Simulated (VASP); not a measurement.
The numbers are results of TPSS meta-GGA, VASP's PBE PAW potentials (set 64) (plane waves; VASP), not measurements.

VASP ran on this input.

File POSCAR:
```
Na
1.0
 -2.1300000000   2.1300000000   2.1300000000
  2.1300000000  -2.1300000000   2.1300000000
  2.1300000000   2.1300000000  -2.1300000000
Na
1
Cartesian
  0.0000000000   0.0000000000   0.0000000000
```

File KPOINTS:
```
Automatic mesh
0
Gamma
11 11 11
0 0 0
```

INCAR:
```
ALGO=Normal
EDIFF=1E-6
EDIFFG=-0.01
ENCUT=520
IBRION=2
ISIF=3
ISMEAR=1
LASPH=.True.
LCHARG=.False.
LMIXTAU=.True.
LREAL=.False.
LWAVE=.False.
METAGGA=TPSS
NELM=100
NSW=60
PREC=Accurate
SIGMA=0.1
SYSTEM=Na
```

POTCAR, in this order: Na_pv (PBE.64 set). Program: vasp_std.

The run wrote:

OSZICAR:
```
       N       E                     dE             d eps       ncg     rms          rms(c)
DAV:   1     0.487634533221E+02    0.48763E+02   -0.70311E+03  1064   0.288E+03
DAV:   2     0.449115736387E+00   -0.48314E+02   -0.48269E+02  1456   0.429E+02
DAV:   3    -0.142576363592E+01   -0.18749E+01   -0.18749E+01  1568   0.107E+02
DAV:   4    -0.146924533280E+01   -0.43482E-01   -0.43482E-01  1568   0.230E+01
DAV:   5    -0.147095137802E+01   -0.17060E-02   -0.17060E-02  1568   0.443E+00    0.609E-01
DAV:   6    -0.463405718888E+01   -0.31631E+01   -0.54791E+00   791   0.385E+01    0.444E-01
DAV:   7    -0.475338697469E+01   -0.11933E+00   -0.95892E-02  1064   0.568E+00    0.254E-01
DAV:   8    -0.473663173388E+01    0.16755E-01   -0.26713E-02   819   0.196E+00    0.324E-01
DAV:   9    -0.488405351402E+01   -0.14742E+00   -0.93358E-02   805   0.583E+00    0.116E-01
DAV:  10    -0.479588009503E+01    0.88173E-01   -0.34563E-02   784   0.259E+00    0.921E-02
DAV:  11    -0.476331657572E+01    0.32564E-01   -0.51259E-02   784   0.261E+00    0.354E-02
DAV:  12    -0.476430399663E+01   -0.98742E-03   -0.12977E-03   840   0.326E-01    0.290E-02
DAV:  13    -0.476404871656E+01    0.25528E-03   -0.18042E-05   987   0.472E-02    0.251E-02
DAV:  14    -0.476480493671E+01   -0.75622E-03   -0.39944E-04   784   0.391E-01    0.499E-03
DAV:  15    -0.476480546272E+01   -0.52601E-06   -0.79687E-05   784   0.764E-02    0.206E-03
DAV:  16    -0.476482036891E+01   -0.14906E-04   -0.60537E-06   826   0.455E-02    0.219E-03
DAV:  17    -0.476488862185E+01   -0.68253E-04   -0.25886E-05   791   0.435E-02    0.415E-04
DAV:  18    -0.476488998984E+01   -0.13680E-05   -0.28552E-07   854   0.514E-03    0.287E-04
DAV:  19    -0.476488963234E+01    0.35749E-06   -0.60481E-08   539   0.212E-03
   1 F= -.47648896E+01 E0= -.47647849E+01  d E =-.476489E+01
       N       E                     dE             d eps       ncg     rms          rms(c)
DAV:   1    -0.476618146398E+01   -0.12915E-02   -0.39858E-02   784   0.456E+00    0.240E-01
DAV:   2    -0.476540309496E+01    0.77837E-03   -0.76249E-04   798   0.592E-01    0.126E-01
DAV:   3    -0.476500471923E+01    0.39838E-03   -0.67511E-04   784   0.538E-01    0.779E-03
DAV:   4    -0.476476830263E+01    0.23642E-03   -0.30075E-04   784   0.251E-01    0.685E-03
DAV:   5    -0.476509050149E+01   -0.32220E-03   -0.12536E-04   784   0.122E-01    0.690E-04
DAV:   6    -0.476508066197E+01    0.98395E-05   -0.16198E-06   805   0.140E-02    0.962E-04
DAV:   7    -0.476509350145E+01   -0.12839E-04   -0.46852E-06   791   0.228E-02    0.410E-04
DAV:   8    -0.476509252708E+01    0.97436E-06   -0.47425E-07   784   0.107E-02
   2 F= -.47650925E+01 E0= -.47649866E+01  d E =-.202895E-03
       N       E                     dE             d eps       ncg     rms          rms(c)
DAV:   1    -0.477529546323E+01   -0.10202E-01   -0.35820E-01   784   0.136E+01    0.725E-01
DAV:   2    -0.476820717979E+01    0.70883E-02   -0.70705E-03   798   0.180E+00    0.380E-01
DAV:   3    -0.476458363300E+01    0.36235E-02   -0.60506E-03   784   0.162E+00    0.244E-02
DAV:   4    -0.476140638337E+01    0.31772E-02   -0.41733E-03   784   0.105E+00    0.193E-02
DAV:   5    -0.476534968594E+01   -0.39433E-02   -0.26129E-03   784   0.716E-01    0.220E-03
DAV:   6    -0.476525396446E+01    0.95721E-04   -0.21586E-05   812   0.620E-02    0.273E-03
DAV:   7    -0.476537644326E+01   -0.12248E-03   -0.41327E-05   784   0.741E-02    0.101E-03
DAV:   8    -0.476537613545E+01    0.30781E-06   -0.35937E-06   784   0.283E-02
   3 F= -.47653761E+01 E0= -.47652666E+01  d E =-.486503E-03
       N       E                     dE             d eps       ncg     rms          rms(c)
DAV:   1    -0.480504315989E+01   -0.39667E-01   -0.14379E+00   784   0.269E+01    0.147E+00
DAV:   2    -0.477601346954E+01    0.29030E-01   -0.29620E-02   791   0.370E+00    0.769E-01
DAV:   3    -0.476075290912E+01    0.15261E-01   -0.24475E-02   784   0.328E+00    0.521E-02
DAV:   4    -0.476165981484E+01   -0.90691E-03   -0.68184E-03   784   0.146E+00    0.391E-02
DAV:   5    -0.476387977614E+01   -0.22200E-02   -0.29471E-03   784   0.698E-01    0.613E-03
DAV:   6    -0.476362156476E+01    0.25821E-03   -0.19112E-05   896   0.518E-02    0.775E-03
DAV:   7    -0.476443165808E+01   -0.81009E-03   -0.25164E-04   784   0.190E-01    0.174E-03
DAV:   8    -0.476443344559E+01   -0.17875E-05   -0.11408E-05   812   0.512E-02    0.458E-04
DAV:   9    -0.476443952632E+01   -0.60807E-05   -0.11948E-06   798   0.189E-02    0.417E-04
DAV:  10    -0.476443814345E+01    0.13829E-05   -0.11296E-07   532   0.566E-03    0.163E-04
DAV:  11    -0.476443926611E+01   -0.11227E-05   -0.45955E-08   413   0.477E-03    0.219E-05
DAV:  12    -0.476443906524E+01    0.20087E-06   -0.67430E-09   392   0.106E-03
   4 F= -.47644391E+01 E0= -.47643229E+01  d E =0.450567E-03
       N       E                     dE             d eps       ncg     rms          rms(c)
DAV:   1    -0.479071209948E+01   -0.26273E-01   -0.95909E-01   784   0.230E+01    0.115E+00
DAV:   2    -0.477255233254E+01    0.18160E-01   -0.17076E-02   791   0.282E+00    0.607E-01
DAV:   3    -0.476401384709E+01    0.85385E-02   -0.15806E-02   784   0.263E+00    0.340E-02
DAV:   4    -0.475762575092E+01    0.63881E-02   -0.57800E-03   784   0.133E+00    0.349E-02
DAV:   5    -0.476447079786E+01   -0.68450E-02   -0.35832E-03   784   0.843E-01    0.108E-02
DAV:   6    -0.476531726122E+01   -0.84646E-03   -0.37355E-04   784   0.256E-01    0.177E-03
DAV:   7    -0.476515979752E+01    0.15746E-03   -0.13280E-04   791   0.126E-01    0.423E-03
DAV:   8    -0.476515597654E+01    0.38210E-05   -0.89163E-07  1001   0.104E-02    0.416E-03
DAV:   9    -0.476520380601E+01   -0.47829E-04   -0.10056E-06   784   0.957E-03    0.355E-03
DAV:  10    -0.476535378217E+01   -0.14998E-03   -0.48340E-05   791   0.684E-02    0.887E-04
DAV:  11    -0.476535363241E+01    0.14976E-06   -0.26112E-07   917   0.593E-03
   5 F= -.47653536E+01 E0= -.47652427E+01  d E =-.464000E-03
```

File OUTCAR:
```
------------------------ aborting loop because EDIFF is reached ----------------------------------------
  FORCE on cell =-STRESS in cart. coord.  units (eV):
  Direction    XX          YY          ZZ          XY          YZ          ZX
  --------------------------------------------------------------------------------------
  Total        0.0086654      0.0086654      0.0086654      0.0000000      0.0000000     -0.0000000
  in kB        0.3700945      0.3700945      0.3700945      0.0000000      0.0000000     -0.0000000
  external PRESSURE =       0.3700945 kB  Pullay stress =       0.0000000 kB
  volume of cell :       37.51
      direct lattice vectors                 reciprocal lattice vectors
    -2.108832863  2.108832863  2.108832863     0.000000000  0.237097974  0.237097974
     2.108832863 -2.108832863  2.108832863     0.237097974  0.000000000  0.237097974
     2.108832863  2.108832863 -2.108832863     0.237097974  0.237097974  0.000000000
 POSITION                                       TOTAL-FORCE (eV/Angst)
 -----------------------------------------------------------------------------------
      0.00000      0.00000      0.00000         0.000000      0.000000      0.000000
 -----------------------------------------------------------------------------------
    total drift:                                0.000000     -0.000000     -0.000000
  FREE ENERGIE OF THE ION-ELECTRON SYSTEM (eV)
  ---------------------------------------------------
  free  energy   TOTEN  =        -4.7653536324 eV

  energy  without entropy=       -4.7650207782  energy(sigma->0) =       -4.76524268

 reached required accuracy - stopping structural energy minimisation
```
(Selected blocks of OUTCAR.)

### CONTCAR
```
Na
   1.00000000000000
    -2.1088328627479251    2.1088328627479251    2.1088328627479251
     2.1088328627479251   -2.1088328627479251    2.1088328627479251
     2.1088328627479251    2.1088328627479251   -2.1088328627479251
  Na
     1
Direct
     0.0000000000000000    0.0000000000000000    0.0000000000000000
```

### OUTCAR
```
 val. band max:        0.3143727961   @ k =  -0.3636   0.4545   0.0909

 cond. band min:       0.4485337583   @ k =   0.1818   0.1818   0.1818


 Fermi energy:         0.3530339221

 k-point     1 :       0.0000    0.0000    0.0000
  band No.  band energies     occupation
      1     -24.9246      2.00000
      2     -24.9246      2.00000
      3     -24.9246      2.00000
      4      -2.8877      2.00000
      5      12.0165      0.00000
      6      12.0165      0.00000
      7      12.0165      0.00000

 k-point     2 :       0.0909    0.0000    0.0000
  band No.  band energies     occupation
      1     -24.9271      2.00000
      2     -24.9254      2.00000
      3     -24.9246      2.00000
      4      -2.7440      2.00000
      5      10.2873      0.00000
      6      11.1629      0.00000
      7      11.5417      0.00000

 k-point     3 :       0.1818    0.0000    0.0000
  band No.  band energies     occupation
      1     -24.9339      2.00000
      2     -24.9277      2.00000
      3     -24.9246      2.00000
      4      -2.3155      2.00000
      5       7.9469      0.00000
      6      10.1195      0.00000
      7      10.7999      0.00000

 k-point     4 :       0.2727    0.0000    0.0000
  band No.  band energies     occupation
      1     -24.9428      2.00000
      2     -24.9308      2.00000
      3     -24.9245      2.00000
      4      -1.6092      2.00000
      5       5.7845      0.00000
      6       9.3081      0.00000
      7      10.1867      0.00000

 k-point     5 :       0.3636    0.0000    0.0000
  band No.  band energies     occupation
      1     -24.9510      2.00000
      2     -24.9335      2.00000
      3     -24.9245      2.00000
      4      -0.6369      2.00000
      5       3.8407      0.00000
      6       8.7618      0.00000
      7       9.7684      0.00000

 k-point     6 :       0.4545    0.0000    0.0000
  band No.  band energies     occupation
      1     -24.9558      2.00000
...
```

Energy and stress use the plane-wave basis of the starting cell.

The compound is Na in the bcc structure. This run relaxes it. Na is a metal: the space between the printed "val. band max" and "cond. band min" comes from the finite k-mesh and is no band gap. Symmetry was kept, so distortions that lower it aren't found.
